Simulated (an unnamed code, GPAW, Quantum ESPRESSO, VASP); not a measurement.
**AlN (F-43m, 2 atoms in the cell) computed with different codes at matched settings**

Self-consistent single point, at a second geometry (lattice scaled by 0.98). First geometry:

```yaml
crystal:
  lattice:
    - [0.00000, 2.19000, 2.19000]
    - [2.19000, 0.00000, 2.19000]
    - [2.19000, 2.19000, 0.00000]
  atoms:
    - { symbol: Al, position: [0.00000, 0.00000, 0.00000] }
    - { symbol: N, position: [0.25000, 0.25000, 0.25000] }
```

Shared settings, as the unnamed code writes them: kpoints.mp_grid.grid = 10 10 10; scf.occupations.method = fermi_dirac; scf.occupations.width = 0.01 eV. Potentials and cutoffs stand in the table.

```json
[
 {"code": "Quantum ESPRESSO", "model": "PBE, PseudoDojo standard norm-conserving (PBE) pseudopotentials", "ΔF from the first geometry (meV/atom)": "36.3", "gap on the mesh (eV)": "3.351", "cutoff": "85 Ry"},
 {"code": "GPAW", "model": "PBE, GPAW PAW datasets PBE (gpaw-data 1.0.1)", "ΔF from the first geometry (meV/atom)": "44.4", "gap on the mesh (eV)": "3.332", "cutoff": "950 eV"},
 {"code": "unnamed code", "model": "PBE, default PAW files", "ΔF from the first geometry (meV/atom)": "37.7", "gap on the mesh (eV)": "3.352", "cutoff": "default"},
 {"code": "VASP", "model": "PBE, VASP's PBE PAW potentials (set 64)", "ΔF from the first geometry (meV/atom)": "–", "gap on the mesh (eV)": "3.338", "cutoff": "400 eV"}
]
```

GPAW's energy change stands well above those of Quantum ESPRESSO and the unnamed code, which lie close together. With the same functional and geometries, such a difference is numerical (grid, basis or potentials), not a property of AlN.

A dash marks a value that a program does not give, or that is left out as unsure.

Gaps are read on the mesh.

The spread over the programs that give each value: ΔF from the first geometry within 8.1 meV/atom; gap on the mesh within 0.020 eV.

The starting cell has typed, rounded lattice constants, without a prior relaxation at this level. For this run, on top of that: lattice scaled by 0.98.

Left out of this page: ABINIT, CP2K, Elk, FLEUR and SIESTA (not drawn, or without a comparable value).

Keys are those of the unnamed code.
